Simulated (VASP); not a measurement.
Computed with optB88-vdW, VASP's PBE PAW potentials (set 64) (plane waves; VASP 6.6.1).

VASP ran on this input.

**KPOINTS**
```
k-points along high-symmetry lines
10
Line-mode
Reciprocal
  0.000000   0.000000   0.000000 ! GAMMA
  0.000000   0.500000   0.000000 ! M

  0.000000   0.500000   0.000000 ! M
 -0.333333   0.666667   0.000000 ! K

 -0.333333   0.666667   0.000000 ! K
  0.000000   0.000000   0.000000 ! GAMMA

  0.000000   0.000000   0.000000 ! GAMMA
  0.000000   0.000000   0.500000 ! A

  0.000000   0.000000   0.500000 ! A
  0.000000   0.500000   0.500000 ! L

  0.000000   0.500000   0.500000 ! L
 -0.333333   0.666667   0.500000 ! H

 -0.333333   0.666667   0.500000 ! H
  0.000000   0.000000   0.500000 ! A

  0.000000   0.500000   0.500000 ! L
  0.000000   0.500000   0.000000 ! M

 -0.333333   0.666667   0.500000 ! H
 -0.333333   0.666667   0.000000 ! K
```

### INCAR
```
LUSE_VDW = .TRUE.
ICHARG = 11
LORBIT = 11   ! lm-projected
LMAXMIX = 6
LCHARG = .FALSE.
SYSTEM = Gd
ENCUT = 520
LASPH = .TRUE.   ! aspherical one-centre terms
NELM = 100   ! most electronic steps
ALGO = Normal
SIGMA = 0.05   ! width (eV)
PARAM1 = 0.1833333333
PARAM2 = 0.22
EDIFF = 1E-7   ! SCF stop (eV)
LREAL = .FALSE.   ! projection in real space or not
GGA = BO
PREC = Accurate
LWAVE = .FALSE.
AGGAC = 0.0
ISMEAR = 0   ! Gaussian
```

### POSCAR
```
Gd
5.6708690
  0.3174029798  -0.5497580505   0.0000000000
  0.3174029798   0.5497580505   0.0000000000
  0.0000000000   0.0000000000   0.9999999864
Gd
2
direct
  0.3333330000   0.6666670000   0.2500000000
  0.6666670000   0.3333330000   0.7500000000
```

POTCAR, in this order: Gd_3 (PBE.64 set). Program: vasp_std. Read from the step before: CHGCAR.

Output of the run:

File OUTCAR:
```
 ion  position               nearest neighbor table
   1  0.333  0.667  0.250-   2 3.52   2 3.52   2 3.52   2 3.52   2 3.52   2 3.52
   2  0.667  0.333  0.750-   1 3.52   1 3.52   1 3.52   1 3.52   1 3.52   1 3.52
  LATTYP: Found a hexagonal cell.
 ALAT       =     3.5999012557
 C/A-ratio  =     1.5752845758
 Subroutine PRICEL returns:
 Original cell was already a primitive cell.
 Subroutine GETGRP returns: Found 24 space group operations
The static configuration has the point symmetry D_3d.
 The point group associated with its full space group is D_6h.
The dynamic configuration has the point symmetry D_3d.
 Subroutine INISYM returns: Found 24 space group operations
   k-points           NKPTS =     90   k-points in BZ     NKDIM =     90   number of bands    NBANDS=     13
   number of dos      NEDOS =    301   number of ions     NIONS =      2
   total plane-waves  NPLWV =  32928
   dimension x,y,z NGX =    28 NGY =   28 NGZ =   42
   dimension x,y,z NGXF=    56 NGYF=   56 NGZF=   84
   ions per type =               2
   PREC   = accura    normal or accurate (medium, high low for compatibility)
   ISTART =      0    job   : 0-new  1-cont  2-samecut
   ICHARG =     11    charge: 1-file 2-atom 10-const
   ISPIN  =      1    spin polarized calculation?
   LNONCOLLINEAR =      F non collinear calculations
   LSORBIT =      F    spin-orbit coupling
...
```

**OSZICAR**
```
       N       E                     dE             d eps       ncg     rms          rms(c)
DAV:   1     0.449292444079E+02    0.44929E+02   -0.89408E+03  2340   0.123E+03
DAV:   2    -0.230250610265E+01   -0.47232E+02   -0.45967E+02  2560   0.236E+02
DAV:   3    -0.417338088780E+01   -0.18709E+01   -0.17326E+01  3174   0.279E+01
DAV:   4    -0.421318012719E+01   -0.39799E-01   -0.39306E-01  2874   0.398E+00
DAV:   5    -0.421447580472E+01   -0.12957E-02   -0.12951E-02  3501   0.536E-01
DAV:   6    -0.421449465094E+01   -0.18846E-04   -0.18846E-04  3140   0.507E-02
DAV:   7    -0.421449504719E+01   -0.39625E-06   -0.39675E-06  3481   0.635E-03
DAV:   8    -0.421449505121E+01   -0.40186E-08   -0.34866E-08  2272   0.669E-04
   1 F= -.42144951E+01 E0= -.42126634E+01  d E =-.366335E-02
```

File OUTCAR:
```
 val. band max:        3.3729469533   @ k =  -0.1111   0.5556   0.5000

 cond. band min:       3.3740857431   @ k =   0.0000   0.3333   0.5000



 k-point     1 :       0.0000    0.0000    0.0000
  band No.  band energies     occupation
      1     -19.0047      2.00000
      2     -18.2895      2.00000
      3     -18.2895      2.00000
      4     -18.1586      2.00000
      5     -18.1586      2.00000
      6     -18.1115      2.00000
      7      -1.4107      2.00000
      8       1.1936      2.00000
      9       4.9888      0.00000
     10       4.9888      0.00000
     11       5.0454      0.00000
     12       5.3005      0.00000
     13       5.6926      0.00000

 k-point     2 :       0.0000    0.0556    0.0000
  band No.  band energies     occupation
      1     -18.9965      2.00000
      2     -18.3072      2.00000
      3     -18.2955      2.00000
      4     -18.1774      2.00000
      5     -18.1608      2.00000
      6     -18.1153      2.00000
      7      -1.3326      2.00000
      8       1.2687      2.00000
      9       4.7680      0.00000
     10       4.9130      0.00000
     11       5.0621      0.00000
     12       5.4705      0.00000
     13       5.6105      0.00000

 k-point     3 :       0.0000    0.1111    0.0000
  band No.  band energies     occupation
      1     -18.9725      2.00000
      2     -18.3581      2.00000
      3     -18.3124      2.00000
      4     -18.2308      2.00000
      5     -18.1673      2.00000
      6     -18.1267      2.00000
      7      -1.1047      2.00000
      8       1.4822      2.00000
      9       4.3997      0.00000
     10       4.5575      0.00000
     11       5.2802      0.00000
     12       5.3733      0.00000
     13       5.7481      0.00000

 k-point     4 :       0.0000    0.1667    0.0000
  band No.  band energies     occupation
      1     -18.9339      2.00000
      2     -18.4361      2.00000
      3     -18.3375      2.00000
      4     -18.3104      2.00000
...
```

The 4f electrons are frozen in the core of the lanthanide potential, so 4f levels and their magnetism are missing. The run is also not spin-polarized, though Gd is a ferromagnet at low temperature, so the exchange splitting of its 5d and 6s bands is missing too. Gd is a metal: the "val. band max" and "cond. band min" lines give only the highest filled and lowest empty levels on the path, not the edges of a gap. The density is held fixed in this step, so its total energy and stress have no physical meaning.

The compound is Gd in the hcp structure. It was relaxed first.
